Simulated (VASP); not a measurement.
# TaSe2 (space group P6_3/mmc): computed properties

Method: PBEsol GGA, VASP's PBE PAW potentials (set 64) (plane waves; VASP 6.6.1).

```json
{
 "space_group": "P6_3/mmc (194)",
 "cell": "a = b = 3.422 Å, c = 13.024 Å, α = β = 90.00°, γ = 120.00°",
 "volume_per_atom": "22.02 Å³/atom",
 "band gap (over mesh and band path)": "none (metal, semimetal or under 0.01 eV)",
 "band_gap_with_spin_orbit_coupling": "none (metallic)",
 "density": "8.52 g/cm³"
}
```

```cif
data_Se4Ta2
_chemical_formula_sum 'Ta2 Se4'
_space_group_name_H-M_alt 'P 1'
_space_group_IT_number 1
_cell_length_a 3.42231
_cell_length_b 3.42231
_cell_length_c 13.02413
_cell_angle_alpha 90.000
_cell_angle_beta 90.000
_cell_angle_gamma 120.000
loop_
_space_group_symop_operation_xyz
  'x, y, z'
loop_
_atom_site_label
_atom_site_type_symbol
_atom_site_fract_x
_atom_site_fract_y
_atom_site_fract_z
_atom_site_occupancy
Ta1 Ta 0.33333 0.66667 0.25000 1
Ta2 Ta 0.66667 0.33333 0.75000 1
Se1 Se 0.33333 0.66667 0.87817 1
Se2 Se 0.66667 0.33333 0.12183 1
Se3 Se 0.66667 0.33333 0.37817 1
Se4 Se 0.33333 0.66667 0.62183 1
```

Without a dispersion term in the relaxation, distances and binding between the weakly bound layers, chains or molecules are unreliable, and so is what depends on them. Unless said otherwise, spin-orbit coupling is left out, though it shifts the bands of the heavy elements here.

The structure comes from a computed database's TaSe2 entry (P6_3/mmc). Its layers are stacked as in 2H-MoS2, not with Ta above Ta as in the common 2H-TaSe2, which has the same space group; how it stands against other phases isn't given here. It was relaxed first, which changed the volume by -6 %. Symmetry was kept, so distortions that lower it aren't found.
